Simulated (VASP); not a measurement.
These are LDA (Ceperley-Alder, Perdew-Zunger) with spin-orbit coupling, VASP's LDA PAW potentials (set 64) (plane waves; VASP) values and carry that method's errors.

VASP ran on this input.

KPOINTS:
```
Automatic
0
gamma
 6 6 6
```

POSCAR:
```
Hf2Si
1
   -3.2638860000     3.2638860000     2.5737850000
    3.2638860000    -3.2638860000     2.5737850000
    3.2638860000     3.2638860000    -2.5737850000
Hf Si
4 2
Direct
  0.8435100000   0.6564900000   0.5000000000
  0.1564900000   0.3435100000   0.5000000000
  0.6564900000   0.1564900000   0.8129800000
  0.3435100000   0.8435100000   0.1870200000
  0.7500000000   0.7500000000   0.0000000000
  0.2500000000   0.2500000000   0.0000000000
```

### INCAR
```
SYSTEM  =  Hf2Si
PREC  =  Accurate; ENCUT  =  300; LREAL  =  .False.
LASPH  =  .True.
EDIFF  =  1E-6; NELM  =  100; ALGO  =  Normal
LMAXMIX  =  6
ISMEAR  =  -1; SIGMA  =  0.05
GGA_COMPAT  =  .False.
MAGMOM  =  0.0 0.0 0.0 0.0 0.0 0.0 0.0 0.0 0.0 0.0 0.0 0.0 0.0 0.0 0.0 0.0 0.0 0.0
LSORBIT  =  .True.; LNONCOLLINEAR  =  .True.
ISIF  =  2
LWAVE  =  .False.; LCHARG  =  .False.; LORBIT  =  11
```

POTCAR, in this order: Hf_pv Si (LDA.64 set). Program: vasp_ncl.

At this cut-off the stress carries a Pulay error, which pulls relaxed volumes low.

Task: What does the run give for the energy per atom (σ→0), pressure, band gap (on the k-mesh)?

Result: 
| Quantity | Value |
|---|---|
| energy per atom (σ→0) | -10.368 eV/atom |
| band gap (on the k-mesh) | none (metal, semimetal or under 0.01 eV) |
| pressure | -50.8 kbar |

File OSZICAR:
```
...
DAV:   8    -0.622444669332E+02    0.28190E-02   -0.11979E-01  4032   0.181E+00    0.295E+00
DAV:   9    -0.622162975959E+02    0.28169E-01   -0.13195E-01  3728   0.161E+00    0.857E-01
DAV:  10    -0.622161488456E+02    0.14875E-03   -0.81967E-03  3904   0.512E-01    0.465E-01
DAV:  11    -0.622160878833E+02    0.60962E-04   -0.36883E-04  4080   0.896E-02    0.131E-01
DAV:  12    -0.622160864213E+02    0.14620E-05   -0.50380E-05  4088   0.322E-02    0.114E-01
DAV:  13    -0.622160859942E+02    0.42708E-06   -0.16657E-05  3128   0.149E-02    0.401E-02
DAV:  14    -0.622160857459E+02    0.24832E-06   -0.11673E-06  2872   0.586E-03
   1 F= -.62216086E+02 E0= -.62207453E+02  d E =-.172658E-01  mag=     0.0000    -0.0000    -0.0000
```

The structure comes from a computed database's Hf2Si entry (I4/mcm); how it stands against other phases isn't given here. The cell was not relaxed at this level. The run is one of a series of settings (GGA_COMPAT = .FALSE., LNONCOLLINEAR = .TRUE., LSORBIT = .TRUE., MAGMOM = 0.0 0.0 0.0 0.0 0.0 0.0 0.0 0.0 0.0 0.0 0.0 0.0 0.0 0.0 0.0 0.0 0.0 0.0, program vasp_ncl against the base run), some of them coarse on purpose.
